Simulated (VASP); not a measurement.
These are SCAN meta-GGA, VASP's PBE PAW potentials (set 64) (plane waves; VASP) values and carry that method's errors.

The input files of a VASP run:

**KPOINTS**
```
Automatic mesh
0
Gamma
1 1 1
0 0 0
```

**INCAR**
```
MAGMOM=1
LMIXTAU=.TRUE.
SIGMA=0.01   ! width (eV)
ALGO=All   ! all-band CG
METAGGA=SCAN
ENCUT=520   ! plane-wave cut-off (eV)
LREAL=.FALSE.
PREC=Normal
ISMEAR=0   ! Gaussian
EDIFF=1E-6
ISYM=0
NUPDOWN=1
ISPIN=2   ! spin-polarised
LASPH=.TRUE.   ! aspherical one-centre terms
LCHARG=.FALSE.
LORBIT=10
SYSTEM=Li atom
NELM=200
LWAVE=.FALSE.
```

**POSCAR**
```
Li atom
1
   12.0000000000     0.0000000000     0.0000000000
    0.0000000000    12.5000000000     0.0000000000
    0.0000000000     0.0000000000    13.0000000000
Li
1
Direct
  0.0000000000   0.0000000000   0.0000000000
```

POTCAR, in this order: Li_sv (PBE.64 set). Program: vasp_gam. Read from the step before: WAVECAR.

What VASP printed:

**OSZICAR**
```
       N       E                     dE             d eps       ncg     rms           ort
SDA:   1    -0.765120670356E+00   -0.76512E+00    0.00000E+00     6   0.368E-01   0.000E+00
CGA:   2    -0.770901647628E+00   -0.57810E-02   -0.57920E-02     6   0.242E-01   0.597E-03
CGA:   3    -0.774482561673E+00   -0.35809E-02   -0.35722E-02     6   0.826E-02   0.842E-03
CGA:   4    -0.775955653204E+00   -0.14731E-02   -0.14727E-02     6   0.401E-02  -0.236E-03
CGA:   5    -0.776816578660E+00   -0.86093E-03   -0.88630E-03     6   0.314E-02  -0.614E-03
SDA:   6    -0.776898016240E+00   -0.81438E-04   -0.10010E-02     6   0.640E-02  -0.226E-02
CGA:   7    -0.777617107550E+00   -0.71909E-03   -0.71186E-03     6   0.142E-02  -0.631E-04
CGA:   8    -0.777992905003E+00   -0.37580E-03   -0.37435E-03     6   0.835E-03  -0.702E-04
CGA:   9    -0.778477288076E+00   -0.48438E-03   -0.48611E-03     6   0.508E-03   0.278E-05
SDA:  10    -0.778531650817E+00   -0.54363E-04   -0.56580E-04     6   0.284E-03   0.353E-03
 trl  11    -0.778528929377E+00    0.27214E-05   -0.79080E-04     6   0.284E-03   0.233E-03
SDA:  12    -0.778522998625E+00    0.86522E-05   -0.79080E-04     6   0.155E-03   0.207E-03
 trl  13    -0.778522989762E+00    0.88634E-08   -0.21209E-03     6   0.155E-03   0.155E-03
SDA:  14    -0.778522985318E+00    0.13307E-07   -0.21209E-03     6   0.132E-03   0.155E-03
   1 F= -.77852299E+00 E0= -.77852299E+00  d E =-.351061E-74  mag=     1.0000
```

**OUTCAR**
```
------------------------ aborting loop because EDIFF is reached ----------------------------------------
  FORCE on cell =-STRESS in cart. coord.  units (eV):
  Direction    XX          YY          ZZ          XY          YZ          ZX
  --------------------------------------------------------------------------------------
  Total       -0.0628167     -0.0391663      0.0272320     -0.0000173     -0.0006708      0.0038442
  in kB       -0.0516121     -0.0321802      0.0223746     -0.0000142     -0.0005511      0.0031585
  external PRESSURE =      -0.0204725 kB  Pullay stress =       0.0000000 kB
  volume of cell :     1950.00
      direct lattice vectors                 reciprocal lattice vectors
    12.000000000  0.000000000  0.000000000     0.083333333  0.000000000  0.000000000
     0.000000000 12.500000000  0.000000000     0.000000000  0.080000000  0.000000000
     0.000000000  0.000000000 13.000000000     0.000000000  0.000000000  0.076923077
 POSITION                                       TOTAL-FORCE (eV/Angst)
 -----------------------------------------------------------------------------------
      0.00000      0.00000      0.00000        -0.000031      0.000021     -0.000013
 -----------------------------------------------------------------------------------
    total drift:                               -0.000031      0.000021     -0.000013
  FREE ENERGIE OF THE ION-ELECTRON SYSTEM (eV)
  ---------------------------------------------------
  free  energy   TOTEN  =        -0.7785229853 eV

  energy  without entropy=       -0.7785229853  energy(sigma->0) =       -0.77852299

 total charge

# of ion       s       p       d       tot
------------------------------------------
    1        2.034   0.000   0.000   2.034

 magnetization (x)

# of ion       s       p       d       tot
------------------------------------------
    1        0.052   0.000   0.000   0.052
```
(Selected blocks of OUTCAR.)

The atom is in its 1s² 2s¹ ground configuration, with one unpaired electron.

The cell is a free atom in a box.
